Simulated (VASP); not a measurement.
**LaN: single point with PBEsol**

Crystal: LaN.

```
La N
1.0
     0.00000    2.80238    2.80238
     2.80238    0.00000    2.80238
     2.80238    2.80238    0.00000
La N
1 1
Cartesian
  0.0000 0.0000 0.0000
  1.4012 1.4012 1.4012
```

The cell was built by a generator and needn't be a form met in nature.

| Quantity | Value |
| --- | --- |
| Program | VASP 6.6.1 |
| Task | single point |
| Functional | PBEsol |
| Potentials or basis | VASP PAW PBE potentials, release 64 (La, N) |
| Cutoff | 520 eV |
| k mesh | 6 × 6 × 6 |
| Occupations | gaussian, width 0.01 eV |
| Spin | no spin polarisation |
| Dipole correction | no |
| Further INCAR settings | ALGO = Normal; EDIFF = 1e-07; NBANDS = 15 |

```json
{
 "Pressure": "-2.8 GPa",
 "Band gap on the k mesh": "1.07 eV, indirect (least direct gap 2.17 eV)"
}
```

Levels at points of the mesh, in eV from the valence-band top:
| k point | band 5 | band 6 | band 7 | band 8 | band 9 | band 10 | band 11 | band 12 |
| --- | --- | --- | --- | --- | --- | --- | --- | --- |
| (0.00, 0.00, 0.00) | -11.53 | -1.96 | -1.96 | -1.96 | 1.07 | 3.89 | 3.89 | 3.89 |
| (0.50, 0.00, 0.00) | -10.38 | -1.38 | -1.38 | -0.64 | 2.54 | 3.72 | 3.79 | 3.79 |
| (0.50, 0.50, 0.00) | -9.98 | -2.57 | 0.00 | 0.00 | 2.17 | 3.33 | 4.02 | 4.21 |

It took 26 s on 1 thread of Intel(R) Xeon(R) Platinum 8259CL CPU @ 2.50GHz (Skylake/Cascade Lake), with other jobs on the host, peak memory 0.18 GiB.

Caveat: the PAW data sets were made with another functional, which shifts forces and pressure a little; spin-orbit coupling is left out, which moves the levels of the heavy elements. A k mesh can miss the band edges.
